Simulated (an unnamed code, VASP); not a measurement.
# C ((5,2) C nanotube): VASP beside the unnamed code

One calculation is typed for both programs; each brings its own data sets. How far apart do they land? Of the first pair: The structure shown is the start of the unnamed-code relaxation below; VASP solves that cell, so the two are compared at the walk's first step.

Program: the unnamed code. Level of theory: plane waves, with VASP 6.6.1 beside it; PBE. Results are calculated unless marked as measured.

### Step 1. The structure

The cell holds 52 atoms: 52 C. Its edges and angles: a = 11.689 Å, b = 11.685 Å, c = 8.620 Å, α = 90.0°, β = 90.0°, γ = 90.0°. Vacuum lies along a and b. The structure's axis is c.

### Step 2. The unnamed code: relaxation, PBE

The unnamed code runs on its default PAW (the set named soft_2) files.

The two programs are compared at the cell with which this relaxation starts, whose forces are those of its first step.

input.yaml

```yaml
crystal:
  lattice:
    - [11.689, 0.0, 0.0]
    - [0.0, 11.685, 0.0]
    - [0.0, 0.0, 8.6200173486]
  atoms:
    - { symbol: C, position: [0.392740716, 0.314255483, 0.999621414] }
    - { symbol: C, position: [0.714415174, 0.500035933, 0.000378601] }
    - { symbol: C, position: [0.310149506, 0.400289019, 0.038840816] }
    - { symbol: C, position: [0.508689055, 0.714321461, 0.038083097] }
    - { symbol: C, position: [0.591880624, 0.306181751, 0.076542344] }
    - { symbol: C, position: [0.621790167, 0.676560644, 0.077301878] }
    - { symbol: C, position: [0.328605734, 0.628905744, 0.115007658] }
    - { symbol: C, position: [0.474188057, 0.287061823, 0.115763145] }
    - { symbol: C, position: [0.423937291, 0.700551194, 0.154226706] }
    - { symbol: C, position: [0.711630262, 0.465542534, 0.153466185] }
    - { symbol: C, position: [0.296594787, 0.43212184, 0.19192679] }
    - { symbol: C, position: [0.660529133, 0.35777699, 0.192685222] }
    - { symbol: C, position: [0.291802973, 0.5513013, 0.231149117] }
    - { symbol: C, position: [0.648584855, 0.654672387, 0.230392574] }
    - { symbol: C, position: [0.440294927, 0.293982239, 0.268850152] }
    - { symbol: C, position: [0.708179191, 0.551362694, 0.269611494] }
    - { symbol: C, position: [0.339514459, 0.357727386, 0.308068624] }
    - { symbol: C, position: [0.457161956, 0.710174009, 0.307313168] }
    - { symbol: C, position: [0.576010426, 0.700578048, 0.346534501] }
    - { symbol: C, position: [0.635578349, 0.333804472, 0.345775895] }
    - { symbol: C, position: [0.302755483, 0.584120868, 0.384235253] }
    - { symbol: C, position: [0.525877727, 0.28707037, 0.384994838] }
    - { symbol: C, position: [0.378162921, 0.676518633, 0.423454474] }
    - { symbol: C, position: [0.713723813, 0.517205256, 0.422698245] }
    - { symbol: C, position: [0.318733395, 0.385391823, 0.461158605] }
    - { symbol: C, position: [0.68988296, 0.400339258, 0.461919203] }
    - { symbol: C, position: [0.285584826, 0.499964067, 0.500378601] }
    - { symbol: C, position: [0.607259284, 0.685744517, 0.499621414] }
    - { symbol: C, position: [0.491310945, 0.285678539, 0.538083097] }
    - { symbol: C, position: [0.689850494, 0.599710981, 0.538840816] }
    - { symbol: C, position: [0.378209833, 0.323439356, 0.577301878] }
    - { symbol: C, position: [0.408119376, 0.693818249, 0.576542344] }
    - { symbol: C, position: [0.525811943, 0.712938177, 0.615763145] }
    - { symbol: C, position: [0.671394266, 0.371094256, 0.615007658] }
    - { symbol: C, position: [0.288369738, 0.534457466, 0.653466185] }
    - { symbol: C, position: [0.576062709, 0.299448806, 0.654226706] }
    - { symbol: C, position: [0.339470867, 0.64222301, 0.692685222] }
    - { symbol: C, position: [0.703405213, 0.56787816, 0.69192679] }
    - { symbol: C, position: [0.351415145, 0.345327613, 0.730392574] }
    - { symbol: C, position: [0.708197027, 0.4486987, 0.731149117] }
    - { symbol: C, position: [0.291820809, 0.448637306, 0.769611494] }
    - { symbol: C, position: [0.559705073, 0.706017761, 0.768850152] }
    - { symbol: C, position: [0.542838044, 0.289825991, 0.807313168] }
    - { symbol: C, position: [0.660485541, 0.642272614, 0.808068624] }
    - { symbol: C, position: [0.364421651, 0.666195528, 0.845775895] }
    - { symbol: C, position: [0.423989574, 0.299421952, 0.846534501] }
    - { symbol: C, position: [0.474122273, 0.71292963, 0.884994838] }
    - { symbol: C, position: [0.697244517, 0.415879132, 0.884235253] }
    - { symbol: C, position: [0.286276187, 0.482794744, 0.922698245] }
    - { symbol: C, position: [0.621837079, 0.323481367, 0.923454474] }
    - { symbol: C, position: [0.31011704, 0.599660742, 0.961919203] }
    - { symbol: C, position: [0.681266605, 0.614608177, 0.961158605] }
kpoints:
  mp_grid: { grid: [1, 1, 7] }
  band_path: { path: ["Γ", Z], npoints: 50 }
scf:
  occupations: { method: fermi_dirac, width: 0.05 }
hamiltonian:
  xc: pbe
relax:
  max_steps: 40
  f_tol: 0.02
output:
  stress: true
```

Command:

```console
dft run input.yaml --threads 4 --pin off --max-ram 16384MiB --backend cpu --events-out ev --progress --plain --runs-dir out
```

Numbers of over 12 decimals in the logs are rounded to 6 here.

The program printed:

```text
Warning: output.stress: scf.convergence.dr2_threshold = 1e-7 eV (the SCF's general default) is looser than the 5.2e-9 eV advised for a printed stress (1e-10 eV for each atom of the cell: 52). What an SCF threshold leaves in a stress goes as its square root, and in the free energy as the threshold itself, and one threshold admits the most on a small cell: [figures from the program's tests cut] Every solve of this run  [...]
Engine: dft, x86_64-unknown-linux-gnu
Pseudopotentials: kind: paw
Pseudopotential: C, paw, valence charge 4, recommended cutoff 420 eV (normal), C.paw
Functional definition: PBE
  parameter kappa = 0.804
  parameter beta = 0.066725
  exchange = pbe_x(kappa = kappa, mu = beta*pi^2/3)
  correlation = pbe_c(beta = beta)
Crystal: 52 atoms, lattice volume = 1177.373 Å³
Basis set: ecut = 420 eV, 23029 PW (Γ), exchange–correlation on 160×160×120 points (8 copies of the dense FFT grid, shifted against one another)
Bands: 156, of which v1, the nominal top of the filled ones, is band 104 counted from 1 (103 counted from 0)
Symmetry: 2 space group operations
Space group: P21 (ITA 4), of the structure as read, at distance tolerance 1.1e-4 Å
k-points: 4 of 7 (time reversal used)
Non-local potential: C, projectors of the file, l = 0: 2, l = 1: 2, l = 2: 1
PAW form: soft (Blöchl's): semilocal exchange-correlation on the pseudo side does not see the compensation charge
PAW one-centre angular grid: C, 110 points (default); XC on 64 Gauss nodes
Initial density: superposition of atomic densities (neutral atoms: chi_scale 0, normalization atom), corrected by the library's trained network
Initial wavefunctions: pseudopotential atomic-orbital guess
Functional: x = pbe(κ = 0.804, μ = 0.219515), c = pbe(β = 0.066725)
SCF iter   1: F=—  HF=-13030.401115 eV  |F-HF|=—  |Δ(HF+E_count)|=         —  Δρ=5.15e-3  dr2=2.25e-1  ethr=1.77e-3  ⟨swp⟩=8.0  Hψ=3448  notcnv=0  defer=155
preconditioner: auto → LDOS  [insulator: Δε(μ)=0.193 eV  Ē_g=14.399 eV  σ=0.050 eV  W_gap=0.63  n_scr=160 (ndim 8)  ℏωp=15.6 eV  f_vac=0.583  D(μ)=5.01/eV (n_scr^D=10)  ε∞_Penn≈2.2  β→1.0]
SCF iter   2: F=—  HF=-13030.486987 eV  |F-HF|=—  |Δ(HF+E_count)|=   8.59e-2  Δρ=1.36e-3  dr2=5.54e-2  ethr=1.08e-4  ⟨swp⟩=2.2  Hψ=1070  notcnv=0  defer=166
SCF iter   3: F=—  HF=-13030.476587 eV  |F-HF|=—  |Δ(HF+E_count)|=   1.04e-2  Δρ=7.22e-4  dr2=1.88e-2  ethr=2.66e-5  ⟨swp⟩=2.0  Hψ=815  notcnv=0  defer=166
SCF iter   4: F=—  HF=-13030.471919 eV  |F-HF|=—  |Δ(HF+E_count)|=   4.67e-3  Δρ=2.03e-4  dr2=1.17e-3  ethr=9.02e-6  ⟨swp⟩=2.0  Hψ=731  notcnv=0  defer=166
SCF iter   5: F=—  HF=-13030.471512 eV  |F-HF|=—  |Δ(HF+E_count)|=   4.07e-4  Δρ=4.23e-5  dr2=5.15e-5  ethr=5.60e-7  ⟨swp⟩=2.0  Hψ=851  notcnv=0  defer=166
SCF iter   6: F=-13030.471498 eV  HF=-13030.471499 eV  |F-HF|=6.85e-7  |Δ(HF+E_count)|=   1.36e-5  Δρ=4.65e-6  dr2=8.39e-7  ethr=4.81e-9  ⟨swp⟩=5.0  Hψ=2099  notcnv=0
SCF 1 converged in 6 iterations: F = -13030.471498 eV  dr2 = 8.39e-7
  greatest PAW one-centre occupation: 0.678 electrons in one spin orbital (limit 2), on the C atom at site 34 (counted from 0), in its partial waves of l = 0
relax step   1: F+E_penalty+E_count = -13030.47149790 eV  Δ(F+E_penalty+E_count) = +0.000e0 eV  max|allowed force component| = 3.378e-1 eV/Å  Δτ_max = 0.0000 Å  (6 SCF iters, dr2 threshold 1.00e-5 eV, accepted)
Initial density: handed on by an earlier stage of this run
Initial wavefunctions: those handed on with the density
iter 1 solved again at ethr=3.96e-5 eV; its pass at ethr=3.10e-3 eV (dr2=8.24e-2 eV) is discarded
SCF iter   1: F=—  HF=-13030.588903 eV  |F-HF|=—  |Δ(HF+E_count)|=         —  Δρ=2.94e-3  dr2=8.71e-2  ethr=3.96e-5  ⟨swp⟩=2.0  Hψ=2089  notcnv=0  defer=170
preconditioner: auto → LDOS  [insulator: Δε(μ)=0.181 eV  Ē_g=14.071 eV  σ=0.050 eV  W_gap=0.61  n_scr=160 (ndim 8)  ℏωp=15.6 eV  f_vac=0.583  D(μ)=5.11/eV (n_scr^D=10)  ε∞_Penn≈2.2  β→1.0]
SCF iter   2: F=—  HF=-13030.594650 eV  |F-HF|=—  |Δ(HF+E_count)|=   5.75e-3  Δρ=1.79e-3  dr2=1.09e-1  ethr=3.96e-5  ⟨swp⟩=3.2  Hψ=1252  notcnv=0  defer=170
[...]
k-point 2: bands = [... 100 lower, -1.8241, -1.3782, -0.8181, -0.0725, 0.6557, 0.6954, 0.7146, 1.3662, ... 48 higher]
  k-point 3: bands = [... 100 lower, -2.1000, -1.6970, -0.4037, 0.0022, 0.6273, 1.0217, 1.1686, 1.2648, ... 48 higher]
--- Relaxed structure (4 steps of the walk, 4 accepted, 0 SCFs on fresh bases) ---
  F+E_penalty+E_count = -13030.57585742 eV   max|allowed force component| = 1.871e-2 eV/Å
  atoms:
    - { symbol: C, position: [0.391837, 0.313154, 0.999985] }
    - { symbol: C, position: [0.715835, 0.500267, 1.3493747091075836e-5] }
    - { symbol: C, position: [0.309010, 0.399430, 0.038477] }
    - { symbol: C, position: [0.508977, 0.715727, 0.038448] }
    - { symbol: C, position: [0.592275, 0.304814, 0.076907] }
    - { symbol: C, position: [0.622396, 0.677846, 0.076938] }
    - { symbol: C, position: [0.327622, 0.629936, 0.115371] }
    - { symbol: C, position: [0.474248, 0.285632, 0.115399] }
    - { symbol: C, position: [0.423222, 0.701789, 0.153862] }
    - { symbol: C, position: [0.712995, 0.465088, 0.153831] }
    - { symbol: C, position: [0.295187, 0.431896, 0.192292] }
    - { symbol: C, position: [0.661735, 0.357020, 0.192322] }
    - { symbol: C, position: [0.290379, 0.551415, 0.230784] }
    - { symbol: C, position: [0.649725, 0.655523, 0.230756] }
    - { symbol: C, position: [0.439681, 0.292690, 0.269215] }
    - { symbol: C, position: [0.709500, 0.551924, 0.269247] }
    - { symbol: C, position: [0.338618, 0.356622, 0.307705] }
    - { symbol: C, position: [0.457106, 0.711603, 0.307678] }
    - { symbol: C, position: [0.576293, 0.701973, 0.346170] }
    - { symbol: C, position: [0.636287, 0.332570, 0.346140] }
    - { symbol: C, position: [0.301547, 0.584886, 0.384599] }
    - { symbol: C, position: [0.526277, 0.285693, 0.384630] }
    - { symbol: C, position: [0.377172, 0.677544, 0.423091] }
    - { symbol: C, position: [0.715155, 0.517088, 0.423063] }
[...]
- { symbol: C, position: [0.363713, 0.667430, 0.846140] }
    - { symbol: C, position: [0.423707, 0.298027, 0.846170] }
    - { symbol: C, position: [0.473723, 0.714307, 0.884630] }
    - { symbol: C, position: [0.698453, 0.415114, 0.884599] }
    - { symbol: C, position: [0.284845, 0.482912, 0.923063] }
    - { symbol: C, position: [0.622828, 0.322456, 0.923091] }
    - { symbol: C, position: [0.308767, 0.600109, 0.961554] }
    - { symbol: C, position: [0.682575, 0.615162, 0.961523] }
```

The job ended after 3.4 min (4 threads of Intel Xeon Platinum 8488C (Sapphire Rapids), shared host; peak memory 6.9 GiB).

In the SCF lines HF is the Harris–Foulkes energy and dr2 the Hartree energy of the density residual, in eV; the loop may stop once dr2 is under the threshold and the program's other checks hold. Hψ counts applications of the Hamiltonian.

### Step 3. VASP: single point, PBE, start cell, pair 1

The same cell, functional, mesh and smearing now go to VASP, with its own data sets.

Lines of VASP's logs that name or quote its potential files are left out.

INCAR

```
SYSTEM = C
PREC = Accurate
ENCUT = 520
EDIFF = 1E-06
NELM = 120
ISMEAR = -1
SIGMA = 0.05
LREAL = Auto
ALGO = Normal
GGA = PE
NBANDS = 144
LORBIT = 11
LWAVE = .FALSE.
LCHARG = .FALSE.
ISIF = 2
LASPH = .TRUE.
GGA_COMPAT = .FALSE.
KPAR = 4
```

POSCAR

```
C
1.0
   11.6890000000      0.0000000000      0.0000000000
    0.0000000000     11.6850000000      0.0000000000
    0.0000000000      0.0000000000      8.6200173486
C
52
Direct
    0.3927406964      0.3142554557      0.9996214032
    0.7144151767      0.5000359435      0.0003786144
    0.3101495423      0.4002890030      0.0388408340
    0.5086890239      0.7143214377      0.0380831209
    0.5918806570      0.3061817715      0.0765423242
    0.6217901446      0.6765606333      0.0773018935
    0.3286056977      0.6289057766      0.1150076761
    0.4741880400      0.2870617886      0.1157631270
    0.4239372915      0.7005512195      0.1542267387
    0.7116302507      0.4655425760      0.1534661834
    0.2965947472      0.4321218656      0.1919267788
    0.6605291300      0.3577769790      0.1926852460
    0.2918029772      0.5513013265      0.2311490896
    0.6485848233      0.6546724005      0.2303925946
    0.4402948926      0.2939821994      0.2688501739
    0.7081792283      0.5513626872      0.2696114832
    0.3395145008      0.3577274283      0.3080686564
    0.4571619471      0.7101739837      0.3073132055
    0.5760104372      0.7005780060      0.3465344723
    0.6355783215      0.3338044501      0.3457758891
    0.3027554966      0.5841208387      0.3842352665
    0.5258777483      0.2870703466      0.3849948357
    0.3781628882      0.6765186136      0.4234545031
    0.7137238429      0.5172052204      0.4226982401
    0.3187334246      0.3853917843      0.4611586035
    0.6898829669      0.4003392383      0.4619192168
    0.2855848233      0.4999640565      0.5003786144
    0.6072593036      0.6857445443      0.4996214032
    0.4913109761      0.2856785623      0.5380831209
    0.6898504577      0.5997109970      0.5388408340
    0.3782098554      0.3234393667      0.5773018935
    0.4081193430      0.6938182285      0.5765423242
    0.5258119600      0.7129382114      0.6157631270
    0.6713943023      0.3710942234      0.6150076761
    0.2883697493      0.5344574240      0.6534661833
    0.5760627085      0.2994487805      0.6542267387
    0.3394708700      0.6422230210      0.6926852460
    0.7034052528      0.5678781344      0.6919267788
    0.3514151767      0.3453275995      0.7303925947
    0.7081970228      0.4486986735      0.7311490896
    0.2918207717      0.4486373128      0.7696114832
    0.5597051074      0.7060178006      0.7688501739
    0.5428380529      0.2898260163      0.8073132055
    0.6604854992      0.6422725717      0.8080686564
    0.3644216785      0.6661955499      0.8457758891
    0.4239895628      0.2994219940      0.8465344723
    0.4741222517      0.7129296534      0.8849948357
    0.6972445034      0.4158791613      0.8842352665
    0.2862761571      0.4827947796      0.9226982401
    0.6218371118      0.3234813864      0.9234545031
    0.3101170331      0.5996607617      0.9619192168
    0.6812665754      0.6146082157      0.9611586035
```

KPOINTS

```
Automatic mesh
0
Gamma
1 1 7
0 0 0
```

PAW data sets: C (PBE family, release 64).

Command:

```console
mpirun -np 8 vasp_std
```

The program printed:

```text
[banner, memory and clock lines left out]
running    8 mpi-ranks, on    1 nodes
[...]
|                                                                             |
|           W    W    AA    RRRRR   N    N  II  N    N   GGGG   !!!           |
|           W    W   A  A   R    R  NN   N  II  NN   N  G    G  !!!           |
|           W    W  A    A  R    R  N N  N  II  N N  N  G       !!!           |
|           W WW W  AAAAAA  RRRRR   N  N N  II  N  N N  G  GGG   !            |
|           WW  WW  A    A  R   R   N   NN  II  N   NN  G    G                |
|           W    W  A    A  R    R  N    N  II  N    N   GGGG   !!!           |
|                                                                             |
|     For optimal performance we recommend to set                             |
|       NCORE = 2 up to number-of-cores-per-socket                            |
|     NCORE specifies how many cores store one orbital (NPAR=cpu/NCORE).      |
|     This setting can greatly improve the performance of VASP for DFT.       |
|     The default, NCORE=1 might be grossly inefficient on modern             |
|     multi-core architectures or massively parallel machines. Do your        |
|     Unfortunately you need to use the default for GW and RPA                |
|     calculations (for HF NCORE is supported but not extensively tested      |
|     yet).                                                                   |
|                                                                             |

 LDA part: xc-table for (Slater+PW92), standard interpolation
 POSCAR, INCAR and KPOINTS ok, starting setup
[...]
entering main loop
       N       E                     dE             d eps       ncg     rms          rms(c)
DAV:   1     0.165447229631E+04    0.16545E+04   -0.89555E+04  1160   0.120E+03
DAV:   2    -0.248229894607E+03   -0.19027E+04   -0.18170E+04  1656   0.294E+02
DAV:   3    -0.489988759937E+03   -0.24176E+03   -0.23931E+03  1392   0.106E+02
DAV:   4    -0.497171613630E+03   -0.71829E+01   -0.71495E+01  1464   0.218E+01
[...]
DAV:  20    -0.461140070961E+03   -0.29855E-05   -0.32451E-07   864   0.774E-04    0.402E-04
DAV:  21    -0.461140072029E+03   -0.10676E-05   -0.52675E-08   824   0.372E-04    0.762E-05
DAV:  22    -0.461140072420E+03   -0.39134E-06   -0.53839E-08   792   0.258E-04
   1 F= -.46114007E+03 E0= -.46112032E+03  d E =-.395023E-01
```

OUTCAR, selected parts (step 3):

```text
  Total        9.6385600      9.5804265     96.7614136      0.0034145      0.0000000      0.0000000
  in kB       13.1162149     13.0371064    131.6735582      0.0046464      0.0000000      0.0000000
  external PRESSURE =      52.6089598 kB  Pullay stress =       0.0000000 kB

 POSITION                                       TOTAL-FORCE (eV/Angst)
 -----------------------------------------------------------------------------------
      4.59075      3.67207      8.61675        -0.325680      0.005944      0.336116
      8.35080      5.84292      0.00326         0.151988      0.283224     -0.340184
      3.62534      4.67738      0.33481        -0.005774     -0.319827     -0.341715
      5.94607      8.34685      0.32828         0.284404      0.135571      0.341908
      6.91849      3.57773      0.65980        -0.189092     -0.259647      0.332184
      7.26811      7.90561      0.66634        -0.143213      0.283902     -0.337638
      3.84107      7.34876      0.99137         0.042965      0.309379      0.345844
      5.54278      3.35432      0.99788         0.262865     -0.187548     -0.334835
      4.95540      8.18594      1.32944        -0.312778      0.044953     -0.335234
      8.31825      5.43987      1.32288         0.108741     -0.308371      0.341672
      3.46690      5.04934      1.65441        -0.233634      0.216422      0.343774
      7.72093      4.18062      1.66095         0.299408      0.111435     -0.332709
      3.41089      6.44196      1.99251        -0.215363     -0.234085     -0.343837
      7.58131      7.64985      1.98599         0.305187     -0.086704      0.333600
[...]
-----------------------------------------------------------------------------------
    total drift:                                0.000000      0.000000      0.019604

  FREE ENERGIE OF THE ION-ELECTRON SYSTEM (eV)
  ---------------------------------------------------
  free  energy   TOTEN  =      -461.1400724204 eV

  energy  without entropy=     -461.1005701405  energy(sigma->0) =     -461.12032128

[... 3 further parts left out ...]
[key lines of the parts left out:]
E-fermi :  -0.8561
```

### Step 4. Comparison

Known differences besides the potentials themselves: the cutoff is 420 eV in the unnamed code and 520 eV in VASP (PREC = Accurate, projectors in real space). Total energies have different zeros and are not compared.

Forces on 9 of the 52 atoms, those with the largest forces and the largest differences (eV/Å; atoms numbered as in POSCAR):

```
atom         unnamed x, y, z            VASP x, y, z
  C1    -0.306, 0.023, 0.337    -0.326, 0.006, 0.336
 C10    0.089, -0.294, 0.338    0.109, -0.308, 0.342
 C15   -0.302, -0.052, 0.337   -0.312, -0.069, 0.349
 C23  -0.303, -0.047, -0.337  -0.322, -0.039, -0.343
 C28    0.306, -0.023, 0.337    0.326, -0.006, 0.336
 C35    -0.089, 0.294, 0.338    -0.109, 0.308, 0.342
 C42     0.302, 0.052, 0.337     0.312, 0.069, 0.349
 C50    0.303, 0.047, -0.337    0.322, 0.039, -0.343
 C51  -0.246, -0.182, -0.337  -0.267, -0.184, -0.340
```

The forces differ by 12 meV/Å r.m.s., which is 4.4 % of the r.m.s. force of 0.269 eV/Å (both taken over all components).

(Continued in part 2 of 2.)

[Lines on the potential files, build, host, timing and source positions are cut from VASP's logs without a mark.]

[Logs are printed without paths, hosts, clocks, repeated set-up lines and the standing remarks that a program may print on its own settings, such as how far it seeks lower states.]

[Hosts, paths, dates, database ids (printed as entryN), source tags and the programs' standing remarks are cut or masked in the printed files.]

[VASP runs that did not converge can be left out without a line of their own.]
